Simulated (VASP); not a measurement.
# PbO (Litharge): the band gap up a ladder of functionals, part 3 of 9

Aim: the band gap of PbO (Litharge) at many levels of theory on one cell, with the cost of each. LASPH is on for some levels and off for others; the table marks which. The start is a cell from a database of measured crystal structures.

VASP 6.6.1, plane waves and PAW; the level of theory is named at each step.

So far, least gap on mesh and path (eV): step 2 (bands, level LDA, k 4×4×3) 1.09; step 3 (bands, level PBEsol, k 4×4×3) 1.09; step 4 (bands, level PBE, k 4×4×3) 1.15.

The database entry behind the starting cell differs from later determinations by our own check (an axis about 0.4 % long against later determinations), so it need not match the best structure at ambient conditions.

**5. Bands with r2SCAN, k 4×4×3**

This step: r2SCAN; plane waves and PAW (Pb_d, O) (VASP 6.6.1).

r2SCAN adds the kinetic-energy density, costs more than a GGA and is run with LASPH.

INCAR

```
SYSTEM = PbO
PREC = Accurate
ENCUT = 520
EDIFF = 1E-06
NELM = 100
ISMEAR = 0
SIGMA = 0.02
LREAL = .FALSE.
ALGO = Normal
METAGGA = R2SCAN
LASPH = .TRUE.
NBANDS = 34
LORBIT = 11
LWAVE = .FALSE.
LCHARG = .FALSE.
KPAR = 4
NCORE = 2
```

POSCAR

```
PbO
1.0
    3.9900000000      0.0000000000      0.0000000000
    0.0000000000      3.9900000000      0.0000000000
    0.0000000000      0.0000000000      5.0100000000
Pb O
2 2
Direct
    0.0000000000      0.5000000000      0.2400000000
    0.5000000000      0.0000000000      0.7600000000
    0.0000000000      0.0000000000      0.0000000000
    0.5000000000      0.5000000000      0.0000000000
```

KPOINTS

```
Automatic mesh
0
Gamma
4 4 3
0 0 0
```

KPOINTS_OPT

```
Line mode
16
Line-mode
Reciprocal
  0.00000000   0.00000000   0.00000000 GAMMA
  0.00000000   0.50000000   0.00000000 X

  0.00000000   0.50000000   0.00000000 X
  0.50000000   0.50000000   0.00000000 M

  0.50000000   0.50000000   0.00000000 M
  0.00000000   0.00000000   0.00000000 GAMMA

  0.00000000   0.00000000   0.00000000 GAMMA
  0.00000000   0.00000000   0.50000000 Z

  0.00000000   0.00000000   0.50000000 Z
  0.00000000   0.50000000   0.50000000 R

  0.00000000   0.50000000   0.50000000 R
  0.50000000   0.50000000   0.50000000 A

  0.50000000   0.50000000   0.50000000 A
  0.00000000   0.00000000   0.50000000 Z

  0.00000000   0.50000000   0.00000000 X
  0.00000000   0.50000000   0.50000000 R

  0.50000000   0.50000000   0.00000000 M
  0.50000000   0.50000000   0.50000000 A
```

The projector-augmented-wave data sets are Pb_d and O (PBE family, release 64).

Run with:

```sh
$ mpirun -np 8 vasp_std
```

Numbers of over 12 decimals in the logs are rounded to 6 here.

Log:

```text
[banner, memory and clock lines left out]
running    8 mpi-ranks, on    1 nodes
[...]
[... a notice as in an earlier step ...]

 LDA part: xc-table for (None), standard interpolation
 POSCAR, INCAR and KPOINTS ok, starting setup
[...]
entering main loop
       N       E                     dE             d eps       ncg     rms          rms(c)
DAV:   1     0.355674197411E+03    0.35567E+03   -0.19348E+04   816   0.143E+03
DAV:   2    -0.860094063057E+02   -0.44168E+03   -0.41329E+03   832   0.398E+02
DAV:   3    -0.142487045783E+03   -0.56478E+02   -0.54790E+02  1002   0.156E+02
DAV:   4    -0.145086018551E+03   -0.25990E+01   -0.25902E+01   984   0.341E+01
[...]
DAV:  13    -0.129497293164E+03    0.30084E-04   -0.40591E-04   968   0.125E-01    0.351E-02
DAV:  14    -0.129497284388E+03    0.87760E-05   -0.35185E-05  1098   0.519E-02    0.809E-03
DAV:  15    -0.129497284195E+03    0.19322E-06   -0.43949E-06  1022   0.151E-02
   1 F= -.12949728E+03 E0= -.12949728E+03  d E =-.109814E-21
 Start KPOINTS_OPT (optional k-point list driver)
k-point batch [1-12\144]
       N       E                     dE             ncg
DAV:   1     0.273258103358E+04   -0.12328E+04      816
DAV:   2    -0.249781411904E+04   -0.52304E+04      832
DAV:   3    -0.314987415187E+04   -0.65206E+03      960
DAV:   4    -0.318045319380E+04   -0.30579E+02      996
DAV:   5    -0.318155119027E+04   -0.10980E+01     1144
DAV:   6    -0.318158665649E+04   -0.35466E-01     1092
DAV:   7    -0.318158766940E+04   -0.10129E-02     1160
DAV:   8    -0.318158767625E+04   -0.68423E-05     1042
DAV:   9    -0.318158767635E+04   -0.10659E-06      686
[...]
k-point batch [133-144\144]
       N       E                     dE             ncg
DAV:   1     0.256038310303E+04   -0.14519E+05      816
DAV:   2    -0.252945884737E+04   -0.50898E+04      840
DAV:   3    -0.317361264167E+04   -0.64415E+03     1002
DAV:   4    -0.320125070170E+04   -0.27638E+02     1000
DAV:   5    -0.320229546954E+04   -0.10448E+01     1150
DAV:   6    -0.320233062918E+04   -0.35160E-01     1090
DAV:   7    -0.320233162990E+04   -0.10007E-02     1156
DAV:   8    -0.320233163834E+04   -0.84338E-05     1048
DAV:   9    -0.320233163848E+04   -0.14576E-06      708
```

Elapsed: 2.1 min, on 8 MPI ranks of AMD EPYC 7R43, shared host; peak memory 1.3 GiB.

OUTCAR, selected parts (step 5):

```text
  Total        0.1845289      0.1845289     -0.0609306      0.0000000      0.0000000      0.0000000
  in kB        3.7067333      3.7067333     -1.2239469      0.0000000      0.0000000      0.0000000
  external PRESSURE =       2.0631732 kB  Pullay stress =       0.0000000 kB

 POSITION                                       TOTAL-FORCE (eV/Angst)
 -----------------------------------------------------------------------------------
      0.00000      1.99500      1.20240        -0.000000      0.000000     -0.291346
      1.99500      0.00000      3.80760         0.000000     -0.000000      0.291346
      0.00000      0.00000      0.00000        -0.000000      0.000000     -0.000000
      1.99500      1.99500      0.00000         0.000000     -0.000000     -0.000000
 -----------------------------------------------------------------------------------
    total drift:                                0.000000      0.000000      0.000000

  FREE ENERGIE OF THE ION-ELECTRON SYSTEM (eV)
  ---------------------------------------------------
  free  energy   TOTEN  =      -129.4972841950 eV

  energy  without entropy=     -129.4972841950  energy(sigma->0) =     -129.49728420

[... 2 parts as in an earlier step ...]

[... 1 further part left out ...]
[key lines of the parts left out:]
E-fermi :   4.9784
```

The electronic bands at the labelled points (eV, zero at the valence-band top; v1 is the highest filled band, c1 the lowest empty one):

```
          point     v4     v3     v2     v1    c1    c2    c3    c4
              Γ  -1.77  -1.68  -1.68   0.00  2.83  5.94  5.94  5.97
0.53 of the way  -2.57  -2.14  -2.02  -0.32  3.83  4.03  5.94  6.32
              X  -3.03  -3.03  -1.71  -1.71  3.74  3.74  7.06  7.06
0.47 of the way  -2.28  -2.28  -1.51  -1.51  2.93  2.93  5.85  5.85
              M  -1.76  -1.76  -1.06  -1.06  1.46  1.46  5.64  5.64
0.47 of the way  -2.85  -2.84  -1.27  -0.65  3.19  3.63  5.15  5.67
              Γ  -1.77  -1.68  -1.68   0.00  2.83  5.94  5.94  5.97
0.47 of the way  -1.79  -1.69  -1.69  -0.32  2.49  4.95  4.95  5.39
              Z  -1.81  -1.71  -1.71  -1.00  2.39  4.29  4.29  4.48
0.53 of the way  -2.43  -2.16  -1.18  -0.99  2.55  3.59  5.02  7.07
              R  -3.00  -3.00  -1.05  -1.05  3.40  3.40  6.67  6.67
0.47 of the way  -1.85  -1.85  -1.49  -1.49  3.74  3.74  5.05  5.05
              A  -2.36  -2.36  -1.06  -1.06  3.74  3.74  5.21  5.21
0.53 of the way  -2.97  -1.60  -1.31  -1.09  2.71  4.03  4.11  7.01
              Z  -1.81  -1.71  -1.71  -1.00  2.39  4.29  4.29  4.48
      jump to X  -3.03  -3.03  -1.71  -1.71  3.74  3.74  7.06  7.06
0.47 of the way  -3.02  -3.02  -1.38  -1.38  3.58  3.58  6.88  6.88
              R  -3.00  -3.00  -1.05  -1.05  3.40  3.40  6.67  6.67
      jump to M  -1.76  -1.76  -1.06  -1.06  1.46  1.46  5.64  5.64
0.47 of the way  -2.04  -2.04  -1.06  -1.06  2.21  2.21  5.92  5.92
              A  -2.36  -2.36  -1.06  -1.06  3.74  3.74  5.21  5.21
```

Of the projections kept (Pb, O), the largest for each band there, as a share of the weight inside these atoms' spheres; weight between the spheres isn't counted:

```
point       v4       v3      v2      v1       c1       c2       c3       c4
    Γ   O 0.93   O 0.91  O 0.91  O 0.60  Pb 0.83  Pb 0.68  Pb 0.68  Pb 0.97
    X   O 0.82   O 0.82  O 0.62  O 0.62  Pb 0.60  Pb 0.60  Pb 0.79  Pb 0.79
    M  Pb 0.56  Pb 0.56  O 0.97  O 0.97  Pb 0.85  Pb 0.85  Pb 0.87  Pb 0.87
    Γ   O 0.93   O 0.91  O 0.91  O 0.60  Pb 0.83  Pb 0.68  Pb 0.68  Pb 0.97
    Z   O 0.93   O 0.90  O 0.90  O 0.78  Pb 0.92  Pb 0.92  Pb 0.92  Pb 0.87
    R   O 0.83   O 0.83  O 0.70  O 0.70   O 0.56   O 0.56  Pb 0.85  Pb 0.85
```

The gap is 1.46 eV, indirect. Against LDA that is +0.36 eV; this run took 3.4 times the core time.

**6. Bands with TB-mBJ, k 4×4×3**

This step: TB-mBJ; plane waves and PAW (Pb_d, O) (VASP 6.6.1).

TB-mBJ is a local potential fitted to gaps: it costs far less than a hybrid but gives no energy.

INCAR, as its differences from that of step 5:

```diff
@@ -4,3 +4,3 @@
 EDIFF = 1E-06
-NELM = 100
+NELM = 150
 ISMEAR = 0
@@ -9,3 +9,3 @@
 ALGO = Normal
-METAGGA = R2SCAN
+METAGGA = MBJ
 LASPH = .TRUE.
```

POSCAR is that of step 5.

KPOINTS is that of step 5.

KPOINTS_OPT is that of step 5.

Run with:

```sh
$ mpirun -np 8 vasp_std
```

Log:

```text
[... set-up lines as in an earlier step ...]
 entering main loop
       N       E                     dE             d eps       ncg     rms          rms(c)
DAV:   1     0.278916743526E+04    0.27892E+04   -0.18842E+04   816   0.139E+03
DAV:   2     0.235853080621E+04   -0.43064E+03   -0.40249E+03   840   0.389E+02
DAV:   3     0.230342325338E+04   -0.55108E+02   -0.53546E+02  1010   0.152E+02
DAV:   4     0.230084108943E+04   -0.25822E+01   -0.25739E+01   968   0.336E+01
[...]
DAV:   8     0.230514286205E+04    0.22145E+01   -0.70424E+00   914   0.130E+01    0.496E+00
DAV:   9     0.230498551404E+04   -0.15735E+00   -0.10783E+00   832   0.499E+00    0.445E+00
DAV:  10     0.230465932320E+04   -0.32619E+00   -0.23104E-01  1052   0.283E+00    0.477E+00
[... 130 further cycles ...]
DAV: 141     0.230833723488E+04    0.13745E+01   -0.41812E-01   866   0.493E+00    0.200E+00
DAV: 142     0.230834739500E+04    0.10160E-01   -0.34549E-01  1014   0.335E+00    0.973E-01
DAV: 143     0.230850852020E+04    0.16113E+00   -0.92498E-02   928   0.169E+00    0.131E+00
DAV: 144     0.230904802414E+04    0.53950E+00   -0.15168E-01   926   0.171E+00    0.169E+00
[...]
DAV: 148     0.231140147790E+04   -0.13469E+01   -0.21979E+01  1204   0.365E+01    0.345E+00
DAV: 149     0.231738414676E+04    0.59827E+01   -0.22672E+02   824   0.468E+02    0.246E+00
DAV: 150     0.231516821979E+04   -0.22159E+01   -0.91493E+00  1064   0.218E+01
 -----------------------------------------------------------------------------
|                                                                             |
|           W    W    AA    RRRRR   N    N  II  N    N   GGGG   !!!           |
|           W    W   A  A   R    R  NN   N  II  NN   N  G    G  !!!           |
|           W    W  A    A  R    R  N N  N  II  N N  N  G       !!!           |
|           W WW W  AAAAAA  RRRRR   N  N N  II  N  N N  G  GGG   !            |
|           WW  WW  A    A  R   R   N   NN  II  N   NN  G    G                |
|           W    W  A    A  R    R  N    N  II  N    N   GGGG   !!!           |
|                                                                             |
|     The electronic self-consistency was not achieved in the given           |
|     number of steps (NELM). The forces and other quantities evaluated       |
|     might not be reliable so examine the results carefully. If you find     |
|     spurious results, we suggest increasing NELM, if you were close to      |
|     convergence or switching to a different ALGO or adjusting the           |
|     density mixing parameters otherwise.                                    |
|                                                                             |
 -----------------------------------------------------------------------------

   1 F= 0.23151682E+04 E0= 0.23151682E+04  d E =-.181438E-23
 Start KPOINTS_OPT (optional k-point list driver)
k-point batch [1-12\144]
       N       E                     dE             ncg
DAV:   1     0.645507165376E+04    0.24897E+04     1074
DAV:   2     0.433154200306E+03   -0.60219E+04     1146
DAV:   3    -0.711456748714E+03   -0.11446E+04     1208
DAV:   4    -0.807566698916E+03   -0.96110E+02     1408
[...]
DAV:  13    -0.819253162363E+03   -0.79810E-05     1344
DAV:  14    -0.819253163644E+03   -0.12802E-05     1080
DAV:  15    -0.819253163925E+03   -0.28180E-06     1056
[...]
k-point batch [133-144\144]
       N       E                     dE             ncg
DAV:   1     0.621830615029E+04   -0.10861E+05     1052
DAV:   2     0.386338764545E+03   -0.58320E+04     1150
DAV:   3    -0.723366500594E+03   -0.11097E+04     1250
DAV:   4    -0.819486069032E+03   -0.96120E+02     1392
[...]
DAV:  13    -0.831096050713E+03   -0.60320E-05     1152
DAV:  14    -0.831096051871E+03   -0.11578E-05     1032
DAV:  15    -0.831096052150E+03   -0.27874E-06      992
```

Run time: 2.9 min. Hardware: 8 MPI ranks; peak memory 1.3 GiB.

Parts of OUTCAR (step 6):

```text
 k-point     1 :       0.0000    0.0000    0.0000
  band No.  band energies     occupation
    ...
     16       6.1964      2.00000
     17       8.0611      2.00000
     18       8.2649      2.00000
     19       8.2649      2.00000
     20      10.3672      2.00000
     21      16.3710      0.00000
     22      18.5749      0.00000
     23      19.1516      0.00000
     24      19.1516      0.00000
     25      19.1813      0.00000
    ...

  Total      -76.1624267    -76.1624267    -71.0914825      0.0000000      0.0000000      0.0000000
  in kB    -1529.9168869  -1529.9168869  -1428.0540199      0.0000000      0.0000000      0.0000000
  external PRESSURE =   -1495.9625979 kB  Pullay stress =       0.0000000 kB

 POSITION                                       TOTAL-FORCE (eV/Angst)
 -----------------------------------------------------------------------------------
      0.00000      1.99500      1.20240        -0.000000      0.000000     -7.487903
      1.99500      0.00000      3.80760         0.000000      0.000000      7.487903
      0.00000      0.00000      0.00000        -0.000000     -0.000000     -0.000000
      1.99500      1.99500      0.00000        -0.000000     -0.000000     -0.000000
 -----------------------------------------------------------------------------------
    total drift:                               -0.000000      0.000000      0.000000

  FREE ENERGIE OF THE ION-ELECTRON SYSTEM (eV)
  ---------------------------------------------------
  free  energy   TOTEN  =      2315.1682197897 eV

  energy  without entropy=     2315.1682197897  energy(sigma->0) =     2315.16821979

[... 9 parts as in an earlier step ...]

[... 10 further parts left out ...]
[key lines of the parts left out:]
E-fermi :  10.5033
```

EDIFF was not reached within NELM cycles, so the run counts as unconverged.

**7. Bands with AM05, k 4×4×3**

This step: AM05; plane waves and PAW (Pb_d, O) (VASP 6.6.1).

AM05 is built from the electron gas and the surface model, and does well on lattice constants.

INCAR, as its differences from that of step 6:

```diff
@@ -4,3 +4,3 @@
 EDIFF = 1E-06
-NELM = 150
+NELM = 100
 ISMEAR = 0
@@ -9,4 +9,3 @@
 ALGO = Normal
-METAGGA = MBJ
-LASPH = .TRUE.
+GGA = AM
 NBANDS = 34
```

POSCAR is that of step 6.

KPOINTS is that of step 6.

KPOINTS_OPT is that of step 6.

Run with:

```sh
$ mpirun -np 8 vasp_std
```

Log:

```text
[... set-up lines as in an earlier step ...]
 entering main loop
       N       E                     dE             d eps       ncg     rms          rms(c)
DAV:   1     0.459818060375E+03    0.45982E+03   -0.18951E+04   816   0.140E+03
DAV:   2     0.312995480209E+02   -0.42852E+03   -0.40134E+03   832   0.390E+02
DAV:   3    -0.234517681696E+02   -0.54751E+02   -0.53129E+02   994   0.152E+02
DAV:   4    -0.259238588534E+02   -0.24721E+01   -0.24635E+01  1000   0.330E+01
[...]
DAV:  12    -0.219234781089E+02    0.23592E-04   -0.21231E-04  1100   0.113E-01    0.140E-02
DAV:  13    -0.219234749322E+02    0.31766E-05   -0.33264E-05  1218   0.467E-02    0.279E-03
DAV:  14    -0.219234754568E+02   -0.52459E-06   -0.42796E-06   876   0.102E-02
   1 F= -.21923475E+02 E0= -.21923475E+02  d E =-.126505E-32
 Start KPOINTS_OPT (optional k-point list driver)
k-point batch [1-12\144]
       N       E                     dE             ncg
DAV:   1     0.281793376042E+04   -0.11474E+04      816
DAV:   2    -0.224249231179E+04   -0.50604E+04      840
DAV:   3    -0.287024832639E+04   -0.62776E+03      944
DAV:   4    -0.290053251329E+04   -0.30284E+02     1014
DAV:   5    -0.290160755946E+04   -0.10750E+01     1128
DAV:   6    -0.290164282797E+04   -0.35269E-01     1120
DAV:   7    -0.290164350899E+04   -0.68102E-03     1144
DAV:   8    -0.290164353672E+04   -0.27729E-04      986
DAV:   9    -0.290164353690E+04   -0.18104E-06      704
[...]
k-point batch [133-144\144]
       N       E                     dE             ncg
DAV:   1     0.264588237194E+04   -0.14434E+05      816
DAV:   2    -0.227346130625E+04   -0.49193E+04      840
DAV:   3    -0.289355853226E+04   -0.62010E+03     1012
DAV:   4    -0.292099136380E+04   -0.27433E+02      992
DAV:   5    -0.292198507825E+04   -0.99371E+00     1152
DAV:   6    -0.292202061025E+04   -0.35532E-01     1114
DAV:   7    -0.292202163464E+04   -0.10244E-02     1156
DAV:   8    -0.292202164220E+04   -0.75645E-05     1002
DAV:   9    -0.292202164234E+04   -0.13825E-06      694
```

The job ended after 40 s (8 MPI ranks; peak memory 1.2 GiB; 5.2 min of CPU time).

From OUTCAR (step 7):

```text
  Total        0.0011989      0.0011989     -0.1965710      0.0000000     -0.0000000      0.0000000
  in kB        0.0240823      0.0240823     -3.9486302      0.0000000     -0.0000000      0.0000000
  external PRESSURE =      -1.3001552 kB  Pullay stress =       0.0000000 kB

 POSITION                                       TOTAL-FORCE (eV/Angst)
 -----------------------------------------------------------------------------------
      0.00000      1.99500      1.20240         0.000000      0.000000     -0.348315
      1.99500      0.00000      3.80760        -0.000000      0.000000      0.348315
      0.00000      0.00000      0.00000         0.000000     -0.000000      0.000000
      1.99500      1.99500      0.00000         0.000000      0.000000      0.000000
 -----------------------------------------------------------------------------------
    total drift:                                0.000000      0.000000      0.000000

  FREE ENERGIE OF THE ION-ELECTRON SYSTEM (eV)
  ---------------------------------------------------
  free  energy   TOTEN  =       -21.9234754568 eV

  energy  without entropy=      -21.9234754568  energy(sigma->0) =      -21.92347546

[... 2 parts as in an earlier step ...]

[... 1 further part left out ...]
[key lines of the parts left out:]
E-fermi :   5.1453
```

Electronic bands along the path, in eV, zero at the valence-band top; v1 is the highest filled band, c1 the lowest empty one:

```
          point     v4     v3     v2     v1    c1    c2    c3    c4
              Γ  -1.64  -1.56  -1.56  -0.01  2.39  5.56  5.56  5.56
0.53 of the way  -2.47  -2.02  -1.91  -0.28  3.46  3.60  5.52  5.92
              X  -2.92  -2.92  -1.64  -1.64  3.37  3.37  6.61  6.61
0.47 of the way  -2.20  -2.20  -1.40  -1.40  2.62  2.62  5.43  5.43
              M  -1.67  -1.67  -0.94  -0.94  1.16  1.16  5.26  5.26
0.47 of the way  -2.75  -2.72  -1.15  -0.59  2.88  3.26  4.76  5.22
              Γ  -1.64  -1.56  -1.56  -0.01  2.39  5.56  5.56  5.56
0.47 of the way  -1.66  -1.57  -1.57  -0.30  2.08  4.57  4.57  5.06
              Z  -1.68  -1.59  -1.59  -0.92  1.99  3.93  3.93  4.24
0.53 of the way  -2.33  -2.04  -1.09  -0.90  2.30  3.20  4.64  6.65
              R  -2.88  -2.88  -0.97  -0.97  3.09  3.09  6.23  6.23
0.47 of the way  -1.74  -1.74  -1.40  -1.40  3.41  3.41  4.68  4.68
              A  -2.25  -2.25  -0.95  -0.95  3.43  3.43  4.75  4.75
0.53 of the way  -2.85  -1.52  -1.19  -1.00  2.42  3.70  3.71  6.57
              Z  -1.68  -1.59  -1.59  -0.92  1.99  3.93  3.93  4.24
      jump to X  -2.92  -2.92  -1.64  -1.64  3.37  3.37  6.61  6.61
0.47 of the way  -2.90  -2.90  -1.29  -1.29  3.24  3.24  6.43  6.43
              R  -2.88  -2.88  -0.97  -0.97  3.09  3.09  6.23  6.23
      jump to M  -1.67  -1.67  -0.94  -0.94  1.16  1.16  5.26  5.26
0.47 of the way  -1.94  -1.94  -0.94  -0.94  1.90  1.90  5.52  5.52
              A  -2.25  -2.25  -0.95  -0.95  3.43  3.43  4.75  4.75
```

Of the projections kept (Pb, O), the largest for each band there, as a share of the weight inside these atoms' spheres; weight between the spheres isn't counted:

```
point       v4       v3      v2      v1       c1       c2       c3       c4
    Γ   O 0.93   O 0.91  O 0.91  O 0.62  Pb 0.82  Pb 0.97  Pb 0.66  Pb 0.66
    X   O 0.81   O 0.81  O 0.62  O 0.62  Pb 0.57  Pb 0.57  Pb 0.78  Pb 0.78
    M  Pb 0.56  Pb 0.56  O 0.97  O 0.97  Pb 0.84  Pb 0.84  Pb 0.85  Pb 0.85
    Γ   O 0.93   O 0.91  O 0.91  O 0.62  Pb 0.82  Pb 0.97  Pb 0.66  Pb 0.66
    Z   O 0.93   O 0.90  O 0.90  O 0.78  Pb 0.90  Pb 0.91  Pb 0.91  Pb 0.87
    R   O 0.82   O 0.82  O 0.70  O 0.70   O 0.58   O 0.58  Pb 0.84  Pb 0.84
```

The gap is 1.16 eV, indirect. Against LDA that is +0.07 eV; the cost is about the same.

(Part 3 of 9 ends here.)

[Lines on the potential files, build, host, timing and source positions are cut from VASP's logs without a mark.]

[Logs are printed without paths, hosts, clocks, repeated set-up lines and the standing remarks that a program may print on its own settings, such as how far it seeks lower states.]

[Hosts, paths, dates, database ids (printed as entryN), source tags and the programs' standing remarks are cut or masked in the printed files.]

[A measured line is paired with the nearest computed mode of its activity, which favours agreement.]

[In band tables of VASP the shares of atoms and orbitals are scaled to a sum of 1 inside the atoms' spheres.]
